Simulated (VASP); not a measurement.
# Driving VASP from ASE on NbSb2, part 2 of 5

Do ASE scripts that read NbSb2 from different structure formats give one answer, and do several routes find one equilibrium volume? All runs use r2SCAN. Left out of this account: at least 1 further run (self-consistent run: a reference on another mesh). The start is a cell from a database of measured crystal structures.

VASP 6.6.1; r2SCAN; plane waves and PAW (Nb_sv, Sb).

So far. Step 2 (A single point (r2SCAN, through ASE)): The pressure is 2.62 GPa and the largest force 0.767 eV/Å, so the cell is not at a minimum at these settings.

## (3) Self-consistent run (r2SCAN, through ASE)

System of this step: NbSb2. It takes space group C2/m (No. 12, monoclinic). Conventional cell: a = 10.239 Å, b = 3.632 Å, c = 8.333 Å, α = 90.00°, β = 120.07°, γ = 90.00°. Nearest to Nb lie 8 Sb at 2.84 to 2.97 Å. Nearest to Sb lie 1 Sb at 2.71 Å and 3 Nb at 2.84 to 2.85 Å. Nearest to Sb lie 5 Nb at 2.91 to 2.97 Å and 3 Sb at 3.25 to 3.28 Å. Farther neighbours are not listed.

The single point through ASE, with the structure read from a CIF with its space group. The file expands to the conventional cell of 12 atoms, on a 3×5×3 mesh.

The input, run.py:

```python
import numpy as np
from ase.calculators.vasp import Vasp
from ase.io import read
from ase.dft.bandgap import bandgap

atoms = read('NbSb2.cif')

calc = Vasp(
    xc='r2scan',
    pp='PBE',
    prec='Accurate',
    encut=400,
    ediff=1e-06,
    nelm=100,
    ismear=-1,
    sigma=0.05,
    lreal=False,
    algo='Normal',
    lasph=True,
    nbands=58,
    lorbit=11,
    lwave=False,
    lcharg=False,
    kpar=4,
    isif=2,
    pp_version='64',
    setups={'Nb': '_sv', 'Sb': ''},
    kpts=(3, 5, 3),
    gamma=True,
    txt='vasp.out',
)
atoms.calc = calc

print("energy (eV):", round(atoms.get_potential_energy(), 6))
print("Fermi level (eV):", round(calc.get_fermi_level(), 4))
print("forces (eV/A):")
print(np.round(atoms.get_forces(), 4))
print("stress (GPa, Voigt, tension positive):", np.round(atoms.get_stress() * 160.21766, 3))
gap, p1, p2 = bandgap(calc, direct=False)
print("gap on the mesh (eV):", round(gap, 4))
```

The input, NbSb2.cif:

```cif
data_NbSb2
_cell_length_a 10.23900000
_cell_length_b 3.63190000
_cell_length_c 8.33300000
_cell_angle_alpha 90.00000000
_cell_angle_beta 120.07000000
_cell_angle_gamma 90.00000000
_space_group_name_H-M_alt 'C2/m'
_space_group_name_Hall '-C 2y'
_space_group_IT_number 12
loop_
_space_group_symop_operation_xyz
'x,y,z'
'-x,-y,-z'
'-x,y,-z'
'x,-y,z'
'x+1/2,y+1/2,z'
'-x+1/2,-y+1/2,-z'
'-x+1/2,y+1/2,-z'
'x+1/2,-y+1/2,z'
loop_
_atom_site_label
_atom_site_type_symbol
_atom_site_symmetry_multiplicity
_atom_site_Wyckoff_symbol
_atom_site_fract_x
_atom_site_fract_y
_atom_site_fract_z
_atom_site_occupancy
Nb1 Nb 4 i 0.8430000000 0.0000000000 0.3040000000 1
Sb1 Sb 4 i 0.6420000000 0.5000000000 0.0270000000 1
Sb2 Sb 4 i 0.0960000000 0.5000000000 0.3930000000 1
```

PAW data sets: Nb_sv and Sb (PBE family, release 64).

Command:

```bash
$ export ASE_VASP_COMMAND="mpirun -np 4 vasp_std"
$ python run.py
```

Log:

```text
energy (eV): -308.597597
Fermi level (eV): 9.9877
forces (eV/A):
[[ 0.1965  0.      0.3993]
 [-0.1965 -0.     -0.3993]
 [ 0.1965  0.      0.3993]
 [-0.1965  0.     -0.3993]
 [ 0.5824 -0.      0.5077]
 [-0.5824 -0.     -0.5077]
 [ 0.5824 -0.      0.5077]
 [-0.5824 -0.     -0.5077]
 [-0.0639  0.     -0.1716]
 [ 0.0639 -0.      0.1716]
 [-0.0639  0.     -0.1716]
 [ 0.0639 -0.      0.1716]]
stress (GPa, Voigt, tension positive): [-3.279 -1.724 -2.802 -0.     0.794 -0.   ]
gap on the mesh (eV): 0.0
```

Wall time 96 s (4 MPI ranks of Intel Xeon 6975P-C (Granite Rapids), shared host); peak memory 1.5 GiB; 6.3 min of CPU time.

ASE turned this into the INCAR:

```
ENCUT = 400.000000
SIGMA = 0.050000
EDIFF = 1.00e-06
ALGO = Normal
METAGGA = R2SCAN
PREC = Accurate
ISIF = 2
ISMEAR = -1
KPAR = 4
LORBIT = 11
NBANDS = 58
NELM = 100
LASPH = .TRUE.
LCHARG = .FALSE.
LWAVE = .FALSE.
LREAL = .FALSE.
```

The KPOINTS that ASE wrote:

```
KPOINTS created by Atomic Simulation Environment
0
Gamma
3 5 3
0 0 0
```

vasp.out:

```text
[banner, memory and clock lines left out]
running    4 mpi-ranks, on    1 nodes
 distrk:  each k-point on    1 cores,    4 groups
 distr:  one band on    1 cores,    1 groups

 POSCAR found type information on POSCAR NbSb
 POSCAR found :  2 types and      12 ions
 [... a notice as in an earlier step ...]

 LDA part: xc-table for (None), standard interpolation
 POSCAR, INCAR and KPOINTS ok, starting setup
 FFT: planning ... GRIDC
 FFT: planning ... GRID_SOFT
 FFT: planning ... GRID
 WAVECAR not read
 entering main loop
       N       E                     dE             d eps       ncg     rms          rms(c)
DAV:   1     0.553602294388E+03    0.55360E+03   -0.37438E+04  1852   0.122E+03
DAV:   2    -0.243723658594E+03   -0.79733E+03   -0.77006E+03  2046   0.412E+02
DAV:   3    -0.328096600126E+03   -0.84373E+02   -0.82128E+02  2616   0.116E+02
DAV:   4    -0.337410052957E+03   -0.93135E+01   -0.92225E+01  3152   0.314E+01
DAV:   5    -0.337943155312E+03   -0.53310E+00   -0.53166E+00  2600   0.731E+00    0.194E+01
DAV:   6    -0.308404854385E+03    0.29538E+02   -0.14297E+01  2776   0.234E+01    0.607E+00
DAV:   7    -0.308551671933E+03   -0.14682E+00   -0.13839E+00  2592   0.471E+00    0.375E+00
DAV:   8    -0.308614509762E+03   -0.62838E-01   -0.44111E-01  2486   0.229E+00    0.148E+00
DAV:   9    -0.308602461675E+03    0.12048E-01   -0.11572E-01  2472   0.175E+00    0.457E-01
DAV:  10    -0.308602390566E+03    0.71109E-04   -0.21374E-02  2836   0.455E-01    0.323E-01
DAV:  11    -0.308603387369E+03   -0.99680E-03   -0.17440E-03  2456   0.204E-01    0.155E-01
DAV:  12    -0.308603369536E+03    0.17833E-04   -0.10402E-03  2232   0.134E-01    0.273E-02
DAV:  13    -0.308603391128E+03   -0.21593E-04   -0.19643E-04  2536   0.526E-02    0.170E-02
DAV:  14    -0.308603388915E+03    0.22137E-05   -0.17650E-05  2512   0.188E-02    0.789E-03
DAV:  15    -0.308603389836E+03   -0.92119E-06   -0.51377E-06  1856   0.981E-03
   1 F= -.30860339E+03 E0= -.30859760E+03  d E =-.115861E-01
```

OUTCAR, selected parts (step 3):

```text
  LATTYP: Found a simple monoclinic cell.
 ALAT       =     8.3330000000
 B/A-ratio  =     0.4358454338
 C/A-ratio  =     1.1306842962
 COS(beta)  =    -0.3399143590

The static configuration has the point symmetry C_2h.

 Found     15 irreducible k-points:

   k-points           NKPTS =     15   k-points in BZ     NKDIM =     15   number of bands    NBANDS=     58

   dimension x,y,z NGX =    70 NGY =   24 NGZ =   54
   dimension x,y,z NGXF=   140 NGYF=   48 NGZF=  108

   ENCUT  =  400.0 eV  29.40 Ry    5.42 a.u.  16.70  5.92 13.59*2*pi/ulx,y,z

   NELECT =      92.0000    total number of electrons

 E-fermi :   9.9877

 k-point     1 :       0.0000    0.0000    0.0000
  band No.  band energies     occupation
    ...
     42       9.1956      2.00000
     43       9.2026      2.00000
     44       9.6079      1.99899
     45       9.7622      1.97821
     46       9.8529      1.87345
     47      10.3109      0.00311
     48      10.4966      0.00008
     49      10.4981      0.00007
     50      11.4742      0.00000
     51      11.8667      0.00000
    ...

 k-point     2 :       0.3333    0.0000    0.0000
  band No.  band energies     occupation
    ...
     42       8.8688      2.00000
     43       9.0660      2.00000
     44       9.4193      1.99998
     45       9.4384      1.99997
     46       9.4836      1.99992
     47      10.5973      0.00001
     48      10.6129      0.00001
     49      10.9320      0.00000
     50      11.4137      0.00000
     51      11.6086      0.00000
    ...

  Total        5.4878875      2.8856940      4.6900528      0.0000000      0.0000000     -1.3295949
  in kB       32.7868062     17.2402749     28.0202269      0.0000000      0.0000000     -7.9435246
  external PRESSURE =      26.0157693 kB  Pullay stress =       0.0000000 kB

  energy-cutoff  :      400.00
  volume of cell :      268.17
      direct lattice vectors                 reciprocal lattice vectors
    10.239000000  0.000000000  0.000000000     0.097665788  0.000000000  0.056546576
     0.000000000  3.631900000  0.000000000     0.000000000  0.275337977  0.000000000
    -4.175313616  0.000000000  7.211493965     0.000000000  0.000000000  0.138667522

 POSITION                                       TOTAL-FORCE (eV/Angst)
 -----------------------------------------------------------------------------------
      7.36218      0.00000      2.19229         0.196522      0.000000      0.399334
     -1.29850      0.00000      5.01920        -0.196522     -0.000000     -0.399334
      2.24268      1.81595      2.19229         0.196522      0.000000      0.399334
      3.82100      1.81595      5.01920        -0.196522      0.000000     -0.399334
      6.46070      1.81595      0.19471         0.582405     -0.000000      0.507706
     -0.39702      1.81595      7.01678        -0.582405     -0.000000     -0.507706
      1.34120      0.00000      0.19471         0.582405     -0.000000      0.507706
      4.72248      0.00000      7.01678        -0.582405     -0.000000     -0.507706
     -0.65795      1.81595      2.83412        -0.063870      0.000000     -0.171627
      6.72164      1.81595      4.37738         0.063870     -0.000000      0.171627
      4.46155      0.00000      2.83412        -0.063870      0.000000     -0.171627
      1.60214      0.00000      4.37738         0.063870     -0.000000      0.171627
 -----------------------------------------------------------------------------------
    total drift:                                0.000000      0.000000     -0.000000

  FREE ENERGIE OF THE ION-ELECTRON SYSTEM (eV)
  ---------------------------------------------------
  free  energy   TOTEN  =      -308.6033898358 eV

  energy  without entropy=     -308.5918037438  energy(sigma->0) =     -308.59759679

 total charge
# of ion       s       p       d       tot
------------------------------------------
    1        2.142   5.996   2.481  10.619
    2        2.142   5.996   2.481  10.619
    3        2.142   5.996   2.481  10.619
    4        2.142   5.996   2.481  10.619
    5        1.124   1.324   0.064   2.511
    6        1.124   1.324   0.064   2.511
    7        1.124   1.324   0.064   2.511
    8        1.124   1.324   0.064   2.511
    9        1.115   1.307   0.054   2.476
   10        1.115   1.307   0.054   2.476
   11        1.115   1.307   0.054   2.476
   12        1.115   1.307   0.054   2.476
--------------------------------------------------
tot         17.522  34.510  10.394  62.426

[... 1 part as in an earlier step ...]

[... 7 further parts left out ...]
```

The k-mesh is coarse for a metal. The electron count would fill whole bands, but the bands touch or overlap. That can be a semimetal, a small gap that the functional closes or, with several bands partly filled, an ordinary metal.

This step gave:

| Quantity | Value |
| --- | --- |
| electrons | 92 |
| bands | 58 |
| irreducible k-points | 15 |
| free energy (TOTEN) | -308.6034 eV |
| energy at zero smearing | -308.5976 eV |
| Fermi energy | 9.988 eV |
| pressure | 2.602 GPa |

Force by atom:

```
atom  x (eV/Å)  y (eV/Å)  z (eV/Å)   size
 Nb1     0.197     0.000     0.399  0.445
 Nb2    -0.197     0.000    -0.399  0.445
 Nb3     0.197     0.000     0.399  0.445
 Nb4    -0.197     0.000    -0.399  0.445
 Sb5     0.582     0.000     0.508  0.773
 Sb6    -0.582     0.000    -0.508  0.773
 Sb7     0.582     0.000     0.508  0.773
 Sb8    -0.582     0.000    -0.508  0.773
 Sb9    -0.064     0.000    -0.172  0.183
Sb10     0.064     0.000     0.172  0.183
Sb11    -0.064     0.000    -0.172  0.183
Sb12     0.064     0.000     0.172  0.183
```

The energy lies -1.46 meV an atom from the first script, since this cell and mesh sample the zone at other points.

(Part 2 of 5 ends here.)

[Lines on the potential files, build, host, timing and source positions are cut from VASP's logs without a mark.]

[Logs are printed without paths, hosts, clocks, repeated set-up lines and the standing remarks that a program may print on its own settings, such as how far it seeks lower states.]

[Hosts, paths, dates, database ids (printed as entryN), source tags and the programs' standing remarks are cut or masked in the printed files.]

[A measured line is paired with the nearest computed mode of its activity, which favours agreement.]

[In band tables of VASP the shares of atoms and orbitals are scaled to a sum of 1 inside the atoms' spheres.]
